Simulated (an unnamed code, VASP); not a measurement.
**Te2Pt in two plane-wave programs**

Wanted: the spread between two codes on one cell, functional and k mesh. The cell is taken from a series of runs on this material, whose earlier steps may have relaxed, scaled, displaced or heated it; both programs get it as it stands.

Method: plane waves, with VASP 6.6.1 beside it; LDA, in the unnamed code.

### Step 1. Set-up

The cell holds 3 atoms: 1 Pt and 2 Te. Its edges and angles: a = 3.937 Å, b = 4.026 Å, c = 30.424 Å, α = 90.0°, β = 90.0°, γ = 119.3°. Vacuum lies along c.

### Step 2. VASP: zone-centre phonons, LDA, pair 1

Second derivatives magnify differences that forces hide, and they need a tight electronic threshold.

Lines of VASP's logs that name or quote its potential files are left out.

The input, INCAR:

```
SYSTEM = Te2Pt
PREC = Accurate
ENCUT = 500
EDIFF = 1E-08
NELM = 120
ISMEAR = 0
SIGMA = 0.01
LREAL = .FALSE.
ALGO = Normal
GGA = PW92
NBANDS = 17
LASPH = .TRUE.
LORBIT = 11
LWAVE = .FALSE.
LCHARG = .FALSE.
ISIF = 2
IBRION = 8
GGA_COMPAT = .FALSE.
EFERMI = MIDGAP
NELMDL = -8
KPAR = 2
```

The input, POSCAR:

```
Te2Pt
1.0
    3.9374991884      0.0000000000      0.0000000000
   -1.9687495942      3.5122735542      0.0000000000
    0.0000000000      0.0000000000     30.4240000000
Pt Te
1 2
Direct
    0.0000000000      0.0000000000      0.3286878780
    0.3305124872      0.6610249743      0.3728201678
    0.6694875128      0.3389750257      0.2845555882
```

The input, KPOINTS:

```
Automatic mesh
0
Gamma
9 9 1
0 0 0
```

PAW data sets: Pt and Te (LDA family, release 64).

Command:

```sh
> mpirun -np 2 vasp_std
```

Numbers of over 12 decimals in the logs are rounded to 6 here.

Output:

```text
[banner, memory and clock lines left out]
running    2 mpi-ranks, on    1 nodes
 distrk:  each k-point on    1 cores,    2 groups
 distr:  one band on    1 cores,    1 groups

 POSCAR found type information on POSCAR PtTe
 POSCAR found :  2 types and       3 ions
|                                                                             |
|               ----> ADVICE to this user running VASP <----                  |
|                                                                             |
|     You enforced a specific xc type in the INCAR file but a different       |
|     [... a line on the potential file left out ...]
|     I HOPE YOU KNOW WHAT YOU ARE DOING!                                     |
|                                                                             |

 LDA part: xc-table for (Slater(with rela. corr.)+PW92), standard interpolation
 POSCAR, INCAR and KPOINTS ok, starting setup
 FFT: planning ... GRIDC
 FFT: planning ... GRID_SOFT
 FFT: planning ... GRID
 WAVECAR not read
 entering main loop
       N       E                     dE             d eps       ncg     rms          rms(c)
DAV:   1     0.161722705046E+03    0.16172E+03   -0.61358E+03   850   0.844E+02
DAV:   2     0.273750308867E+01   -0.15899E+03   -0.15138E+03  1396   0.147E+02
DAV:   3    -0.161532669763E+02   -0.18891E+02   -0.18689E+02  1127   0.632E+01
DAV:   4    -0.165029417619E+02   -0.34967E+00   -0.34877E+00  1238   0.102E+01
DAV:   5    -0.165092261306E+02   -0.62844E-02   -0.62841E-02  1365   0.124E+00
DAV:   6    -0.165093194359E+02   -0.93305E-04   -0.93304E-04  1281   0.109E-01
DAV:   7    -0.165093244178E+02   -0.49819E-05   -0.49818E-05  1381   0.201E-02
DAV:   8    -0.165093245358E+02   -0.11806E-06   -0.11804E-06  1258   0.244E-03    0.125E+01
DAV:   9    -0.160994983338E+02    0.40983E+00   -0.26411E+00   892   0.139E+01    0.766E+00
DAV:  10    -0.160133882956E+02    0.86110E-01   -0.10553E+00  1021   0.939E+00    0.299E+00
DAV:  11    -0.159344598759E+02    0.78928E-01   -0.16238E-01  1088   0.384E+00    0.707E-01
DAV:  12    -0.159317502593E+02    0.27096E-02   -0.42561E-02  1066   0.149E+00    0.290E-01
DAV:  13    -0.159317535816E+02   -0.33223E-05   -0.17959E-03  1151   0.307E-01    0.271E-01
DAV:  14    -0.159318491649E+02   -0.95583E-04   -0.99423E-05  1065   0.640E-02    0.103E-01
[...]
DAV:  25    -0.159320358226E+02   -0.58669E-06   -0.26409E-08   911   0.101E-03    0.528E-04
DAV:  26    -0.159320359417E+02   -0.11908E-06   -0.22804E-09   997   0.461E-04    0.403E-04
DAV:  27    -0.159320361188E+02   -0.17713E-06   -0.11217E-09   844   0.160E-04    0.984E-05
DAV:  28    -0.159320362816E+02   -0.16279E-06   -0.88497E-10   901   0.141E-04    0.320E-04
DAV:  29    -0.159320363270E+02   -0.45438E-07    0.13593E-11   899   0.532E-05    0.194E-04
DAV:  30    -0.159320363537E+02   -0.26732E-07    0.31061E-10   864   0.316E-05    0.232E-05
DAV:  31    -0.159320363679E+02   -0.14133E-07    0.34631E-10   788   0.263E-05    0.219E-05
DAV:  32    -0.159320363758E+02   -0.79085E-08    0.34496E-10   829   0.173E-05
   1 F= -.15932036E+02 E0= -.15932036E+02  d E =0.000000E+00
 Linear response reoptimize wavefunctions to high precision
DAV:   1    -0.159320363779E+02   -0.21259E-08    0.36412E-10   821   0.768E-06
DAV:   2    -0.159320363779E+02    0.27285E-10    0.37932E-10   823   0.240E-06
 Linear response DOF=           6
 Linear response progress:
  Degree of freedom:   1/  6
       N       E                     dE             d eps       ncg     rms          rms(c)
RMM:   1    -0.256642555551E+00   -0.25664E+00   -0.25459E-01  1546   0.330E+00
RMM:   2    -0.251582587512E+00    0.50600E-02   -0.67812E-03  1292   0.489E-01    0.185E-01
RMM:   3    -0.251519740740E+00    0.62847E-04   -0.33777E-04  1303   0.117E-01    0.112E-01
RMM:   4    -0.251999265116E+00   -0.47952E-03   -0.55701E-04  1358   0.129E-01    0.186E-02
RMM:   5    -0.251947574347E+00    0.51691E-04   -0.35127E-05  1367   0.367E-02    0.816E-03
RMM:   6    -0.251947140206E+00    0.43414E-06   -0.44080E-06  1423   0.116E-02    0.215E-03
RMM:   7    -0.251936120448E+00    0.11020E-04   -0.60923E-07  1459   0.415E-03    0.156E-03
RMM:   8    -0.251929448554E+00    0.66719E-05   -0.60263E-08  1450   0.145E-03    0.607E-04
RMM:   9    -0.251925120951E+00    0.43276E-05   -0.40706E-08  1466   0.102E-03    0.246E-04
RMM:  10    -0.251925790852E+00   -0.66990E-06   -0.80130E-09  1462   0.497E-04    0.461E-05
RMM:  11    -0.251926203185E+00   -0.41233E-06   -0.86837E-09  1527   0.134E-04    0.122E-05
RMM:  12    -0.251926316451E+00   -0.11327E-06   -0.39916E-08  1514   0.469E-05    0.408E-06
RMM:  13    -0.251926337996E+00   -0.21545E-07   -0.14446E-08  1604   0.315E-05    0.360E-06
RMM:  14    -0.251926314716E+00    0.23280E-07   -0.86208E-09  1481   0.251E-05    0.160E-06
RMM:  15    -0.251926304939E+00    0.97774E-08   -0.16623E-08  1475   0.246E-05    0.324E-07
 first order change of Fermi-energy   0.20987E-02
 force on displaced ion       1 direction 1 : -13.168   0.000   0.000
 Linear response progress:
  Degree of freedom:   2/  6
       N       E                     dE             d eps       ncg     rms          rms(c)
RMM:   1    -0.256800802738E+00   -0.25680E+00   -0.25256E-01  1572   0.330E+00
RMM:   2    -0.251813643108E+00    0.49872E-02   -0.67168E-03  1288   0.488E-01    0.185E-01
[...]
Degree of freedom:   3/  6
       N       E                     dE             d eps       ncg     rms          rms(c)
RMM:   1    -0.288011100031E+00   -0.28801E+00   -0.25242E-01  1601   0.331E+00
RMM:   2    -0.282918997625E+00    0.50921E-02   -0.67223E-03  1323   0.514E-01    0.196E-01
RMM:   3    -0.282786441543E+00    0.13256E-03   -0.43855E-04  1312   0.134E-01    0.110E-01
RMM:   4    -0.283178794011E+00   -0.39235E-03   -0.61873E-04  1435   0.132E-01    0.240E-02
RMM:   5    -0.283212545121E+00   -0.33751E-04   -0.18841E-05  1484   0.276E-02    0.149E-02
RMM:   6    -0.283203758476E+00    0.87866E-05   -0.12513E-05  1461   0.183E-02    0.355E-03
RMM:   7    -0.283191407067E+00    0.12351E-04   -0.64824E-07  1508   0.433E-03    0.160E-03
RMM:   8    -0.283179929303E+00    0.11478E-04   -0.12872E-07  1508   0.167E-03    0.408E-04
RMM:   9    -0.283178098559E+00    0.18307E-05   -0.41015E-08  1528   0.451E-04    0.226E-04
RMM:  10    -0.283178647773E+00   -0.54921E-06   -0.12287E-07  1511   0.331E-04    0.959E-05
RMM:  11    -0.283178256733E+00    0.39104E-06   -0.36384E-07  1539   0.169E-04    0.812E-05
RMM:  12    -0.283178192322E+00    0.64411E-07   -0.64902E-07  1529   0.210E-04    0.291E-05
RMM:  13    -0.283178355287E+00   -0.16297E-06   -0.52702E-07  1575   0.104E-04    0.164E-05
RMM:  14    -0.283178361458E+00   -0.61704E-08    0.22891E-07  1592   0.634E-05    0.121E-05
RMM:  15    -0.283178318636E+00    0.42821E-07   -0.18930E-07  1630   0.624E-05    0.937E-06
RMM:  16    -0.283178288117E+00    0.30519E-07   -0.21527E-07  1657   0.577E-05    0.667E-06
RMM:  17    -0.283178319763E+00   -0.31647E-07    0.62157E-08  1666   0.460E-05    0.304E-06
RMM:  18    -0.283178332754E+00   -0.12991E-07   -0.59766E-08  1604   0.333E-05    0.244E-06
RMM:  19    -0.283178318013E+00    0.14742E-07    0.24177E-08  1445   0.258E-05    0.861E-07
RMM:  20    -0.283178315611E+00    0.24014E-08    0.52583E-08  1427   0.242E-05    0.840E-07
 first order change of Fermi-energy   0.11196E-02
 force on displaced ion       1 direction 3 :  -0.000   0.392 -13.492
 Linear response progress:
  Degree of freedom:   4/  6
       N       E                     dE             d eps       ncg     rms          rms(c)
RMM:   1    -0.432394035661E-01   -0.43239E-01    0.34953E-02  3456   0.109E+00
RMM:   2    -0.427198096405E-01    0.51959E-03   -0.20788E-03  2322   0.236E-01    0.898E-02
RMM:   3    -0.426545361510E-01    0.65273E-04   -0.11869E-04  2319   0.622E-02    0.575E-02
RMM:   4    -0.425815860184E-01    0.72950E-04   -0.27076E-05  2393   0.296E-02    0.882E-03
RMM:   5    -0.425714733054E-01    0.10113E-04   -0.14489E-06  2458   0.730E-03    0.415E-03
RMM:   6    -0.425663972042E-01    0.50761E-05   -0.20485E-07  2490   0.254E-03    0.151E-03
RMM:   7    -0.425657447146E-01    0.65249E-06    0.47186E-08  2504   0.769E-04    0.645E-04
RMM:   8    -0.425655454819E-01    0.19923E-06    0.44631E-08  2501   0.373E-04    0.258E-04
RMM:   9    -0.425654352729E-01    0.11021E-06    0.65178E-08  2521   0.143E-04    0.496E-05
RMM:  10    -0.425654192652E-01    0.16008E-07   -0.23512E-08  2540   0.663E-05    0.914E-06
RMM:  11    -0.425654216382E-01   -0.23730E-08    0.54091E-09  2579   0.289E-05    0.384E-06
 first order change of Fermi-energy  -0.13626E-02
 force on displaced ion       2 direction 1 :  -7.521   0.000  -0.001
 Linear response progress:
  Degree of freedom:   5/  6
       N       E                     dE             d eps       ncg     rms          rms(c)
RMM:   1    -0.438529414569E-01   -0.43853E-01    0.35790E-02  2111   0.109E+00
RMM:   2    -0.432411216342E-01    0.61182E-03   -0.20796E-03  1415   0.239E-01    0.907E-02
RMM:   3    -0.431736111056E-01    0.67511E-04   -0.12297E-04  1424   0.636E-02    0.585E-02
RMM:   4    -0.431025414254E-01    0.71070E-04   -0.28968E-05  1456   0.299E-02    0.972E-03
RMM:   5    -0.430914977483E-01    0.11044E-04   -0.18456E-06  1519   0.754E-03    0.433E-03
RMM:   6    -0.430869428077E-01    0.45549E-05   -0.23811E-07  1507   0.257E-03    0.207E-03
RMM:   7    -0.430852481146E-01    0.16947E-05   -0.28212E-08  1519   0.104E-03    0.915E-04
RMM:   8    -0.430850720546E-01    0.17606E-06   -0.37353E-08  1532   0.518E-04    0.265E-04
RMM:   9    -0.430849863948E-01    0.85660E-07   -0.94823E-08  1550   0.168E-04    0.737E-05
RMM:  10    -0.430849670660E-01    0.19329E-07   -0.23283E-08  1548   0.792E-05    0.292E-05
RMM:  11    -0.430849690930E-01   -0.20270E-08   -0.11740E-08  1541   0.604E-05    0.594E-06
 first order change of Fermi-energy  -0.29363E+00
 force on displaced ion       2 direction 2 :  -0.000  -7.136   0.134
 Linear response progress:
  Degree of freedom:   6/  6
       N       E                     dE             d eps       ncg     rms          rms(c)
RMM:   1    -0.764981848967E-01   -0.76498E-01    0.29488E-02  1996   0.106E+00
RMM:   2    -0.754947672713E-01    0.10034E-02   -0.17654E-03  1398   0.231E-01    0.155E-01
RMM:   3    -0.753284485990E-01    0.16632E-03   -0.14619E-04  1450   0.647E-02    0.105E-01
RMM:   4    -0.751870916968E-01    0.14136E-03   -0.88483E-05  1534   0.448E-02    0.171E-02
RMM:   5    -0.751922518014E-01   -0.51601E-05   -0.20178E-06  1513   0.122E-02    0.115E-02
RMM:   6    -0.752038321215E-01   -0.11580E-04   -0.28436E-06  1511   0.684E-03    0.351E-03
RMM:   7    -0.752044197238E-01   -0.58760E-06    0.38639E-07  1524   0.234E-03    0.157E-03
RMM:   8    -0.752052680891E-01   -0.84837E-06   -0.14253E-07  1521   0.129E-03    0.127E-03
RMM:   9    -0.752070760568E-01   -0.18080E-05   -0.10912E-07  1504   0.798E-04    0.465E-04
RMM:  10    -0.752084800414E-01   -0.14040E-05   -0.44107E-10  1535   0.422E-04    0.425E-04
RMM:  11    -0.752103458418E-01   -0.18658E-05   -0.25324E-07  1530   0.427E-04    0.115E-04
RMM:  12    -0.752122434267E-01   -0.18976E-05   -0.29608E-07  1585   0.423E-04    0.269E-04
RMM:  13    -0.752128392520E-01   -0.59583E-06   -0.86106E-07  1635   0.243E-04    0.654E-05
RMM:  14    -0.752130082922E-01   -0.16904E-06   -0.18849E-07  1602   0.779E-05    0.401E-05
RMM:  15    -0.752130543411E-01   -0.46049E-07   -0.11836E-07  1681   0.131E-04    0.493E-05
RMM:  16    -0.752130692928E-01   -0.14952E-07   -0.18145E-07  1652   0.572E-05    0.470E-05
RMM:  17    -0.752131132178E-01   -0.43925E-07    0.16741E-08  1671   0.566E-05    0.803E-06
RMM:  18    -0.752131206399E-01   -0.74221E-08    0.54806E-09  1608   0.356E-05    0.135E-05
 first order change of Fermi-energy   0.32713E+00
 force on displaced ion       2 direction 3 :   0.000   0.128  -9.206
 Linear response finished
```

From OUTCAR (step 2):

```text
ion  position               nearest neighbor table
   1  0.000  0.000  0.329-   3 2.66   2 2.66   3 2.66   2 2.66   3 2.68   2 2.68
   2  0.331  0.661  0.373-   1 2.66   1 2.66   1 2.68   3 3.52   3 3.52   3 3.59
   3  0.669  0.339  0.285-   1 2.66   1 2.66   1 2.68   2 3.52   2 3.52   2 3.59

  LATTYP: Found a base centered orthorhombic cell.
 ALAT       =     3.9374991884
 B/A-ratio  =     1.7840123318
 C/A-ratio  =     7.7267317514

 Subroutine GETGRP returns: Found  4 space group operations
 (whereof  2 operations were pure point group operations)

The static configuration has the point symmetry C_1h.
 The point group associated with its full space group is C_2h.

 Found     25 irreducible k-points:

   k-points           NKPTS =     25   k-points in BZ     NKDIM =     25   number of bands    NBANDS=     17

   dimension x,y,z NGX =    30 NGY =   30 NGZ =  224
   dimension x,y,z NGXF=    60 NGYF=   60 NGZF=  448

   ENCUT  =  500.0 eV  36.75 Ry    6.06 a.u.   7.18  7.34 55.47*2*pi/ulx,y,z

   NELECT =      22.0000    total number of electrons

 k-points in reciprocal lattice and weights: Automatic mesh
   0.00000000  0.00000000  0.00000000       0.012
   0.11111111  0.00000000  0.00000000       0.049
   0.22222222  0.00000000  0.00000000       0.049
   0.33333333  0.00000000  0.00000000       0.049
   0.44444444  0.00000000  0.00000000       0.049
   0.00000000  0.11111111  0.00000000       0.025
   0.11111111  0.11111111  0.00000000       0.049
   0.22222222  0.11111111  0.00000000       0.049
   0.33333333  0.11111111  0.00000000       0.049
[...]
0.00000000  0.44444444  0.00000000       0.025
   0.11111111  0.44444444  0.00000000       0.025

 average (electrostatic) potential at core
       1 -77.2840       2 -98.0359       3 -98.0359

  Total       -0.4155909     -1.7118706      0.0525799      0.0000000     -0.0014442      0.0000000
  in kB       -1.5825284     -6.5186309      0.2002191      0.0000000     -0.0054995      0.0000000
  external PRESSURE =      -2.6336467 kB  Pullay stress =       0.0000000 kB

  energy-cutoff  :      500.00
  volume of cell :      420.75
      direct lattice vectors                 reciprocal lattice vectors
     3.937499188  0.000000000  0.000000000     0.253968306  0.142357932  0.000000000
    -1.968749594  3.512273554  0.000000000     0.000000000  0.284715864  0.000000000
     0.000000000  0.000000000 30.424000000     0.000000000  0.000000000  0.032868788

 POSITION                                       TOTAL-FORCE (eV/Angst)
 -----------------------------------------------------------------------------------
      0.00000      0.00000     10.00000         0.000000      0.000000      0.000000
      0.00000      2.32170     11.34268        -0.000000     -0.000670      0.025150
      1.96875      1.19057      8.65732         0.000000      0.000670     -0.025150
 -----------------------------------------------------------------------------------
    total drift:                                0.000000     -0.000002     -0.000005

 Eigenvectors and eigenvalues of the dynamical matrix
 ----------------------------------------------------

   1 f  =    5.489040 THz    34.488658 2PiTHz  183.094680 cm-1    22.700837 meV
             X         Y         Z           dx          dy          dz
      0.000000  0.000000 10.000000     0.000000   -0.249649    0.710229
      0.000000  2.321701 11.342681    -0.000000    0.154411   -0.439069
      1.968750  1.190573  8.657319    -0.000000    0.154411   -0.439069

   2 f  =    5.394773 THz    33.896360 2PiTHz  179.950267 cm-1    22.310980 meV
             X         Y         Z           dx          dy          dz
      0.000000  0.000000 10.000000    -0.752887    0.000000    0.000000
      0.000000  2.321701 11.342681     0.465383   -0.000000   -0.000000
      1.968750  1.190573  8.657319     0.465383   -0.000000   -0.000000

   3 f  =    5.231222 THz    32.868735 2PiTHz  174.494772 cm-1    21.634585 meV
             X         Y         Z           dx          dy          dz
      0.000000  0.000000 10.000000     0.000000    0.710067    0.249633
      0.000000  2.321701 11.342681    -0.000000   -0.439200   -0.154424
      1.968750  1.190573  8.657319    -0.000000   -0.439200   -0.154424

   4 f  =    4.726956 THz    29.700342 2PiTHz  157.674287 cm-1    19.549111 meV
             X         Y         Z           dx          dy          dz
      0.000000  0.000000 10.000000    -0.000000   -0.000000   -0.000000
      0.000000  2.321701 11.342681     0.000000    0.012914   -0.706989
      1.968750  1.190573  8.657319    -0.000000   -0.012914    0.706989

   5 f  =    4.025377 THz    25.292192 2PiTHz  134.272139 cm-1    16.647616 meV
             X         Y         Z           dx          dy          dz
      0.000000  0.000000 10.000000     0.000000   -0.000000   -0.000000
      0.000000  2.321701 11.342681     0.707107    0.000000    0.000000
      1.968750  1.190573  8.657319    -0.707107   -0.000000   -0.000000

   6 f  =    3.916601 THz    24.608730 2PiTHz  130.643746 cm-1    16.197753 meV
             X         Y         Z           dx          dy          dz
      0.000000  0.000000 10.000000     0.000000    0.000000    0.000000
      0.000000  2.321701 11.342681     0.000000   -0.706989   -0.012914
      1.968750  1.190573  8.657319    -0.000000    0.706989    0.012914

   7 f/i=    0.000072 THz     0.000452 2PiTHz    0.002400 cm-1     0.000298 meV
             X         Y         Z           dx          dy          dz
      0.000000  0.000000 10.000000     0.000000    0.252607   -0.607818
      0.000000  2.321701 11.342681     0.000000    0.204298   -0.491564
      1.968750  1.190573  8.657319     0.000000    0.204298   -0.491564

   8 f/i=    0.000433 THz     0.002723 2PiTHz    0.014458 cm-1     0.001793 meV
             X         Y         Z           dx          dy          dz
      0.000000  0.000000 10.000000     0.658150    0.000000    0.000000
      0.000000  2.321701 11.342681     0.532371    0.000000    0.000000
      1.968750  1.190573  8.657319     0.532371    0.000000    0.000000

   9 f/i=    0.001368 THz     0.008598 2PiTHz    0.045648 cm-1     0.005660 meV
             X         Y         Z           dx          dy          dz
      0.000000  0.000000 10.000000     0.000000   -0.608004   -0.252616
      0.000000  2.321701 11.342681     0.000000   -0.491449   -0.204293
      1.968750  1.190573  8.657319     0.000000   -0.491449   -0.204293

 ELASTIC MODULI CONTR FROM IONIC RELAXATION (kBar)
 Direction    XX          YY          ZZ          XY          YZ          ZX
 --------------------------------------------------------------------------------
 XX        -133.1438    -74.2945   -127.6746      0.0000     60.1653     -0.0000
 YY         -74.2945   -115.4644   -123.7056      0.0000    -46.5523     -0.0000
 ZZ        -127.6746   -123.7056   -159.6201      0.0000      0.8949     -0.0000
 XY           0.0000      0.0000      0.0000    -32.0707      0.0000     57.6451
 YZ          60.1653    -46.5523      0.8949      0.0000   -113.9346     -0.0000
 ZX          -0.0000     -0.0000     -0.0000     57.6451     -0.0000   -103.6135
 --------------------------------------------------------------------------------
```

(Part 1 of 2 ends here.)

[Lines on the potential files, build, host, timing and source positions are cut from VASP's logs without a mark.]

[Logs are printed without paths, hosts, clocks, repeated set-up lines and the standing remarks that a program may print on its own settings, such as how far it seeks lower states.]

[Hosts, paths, dates, database ids (printed as entryN), source tags and the programs' standing remarks are cut or masked in the printed files.]

[VASP runs that did not converge can be left out without a line of their own.]
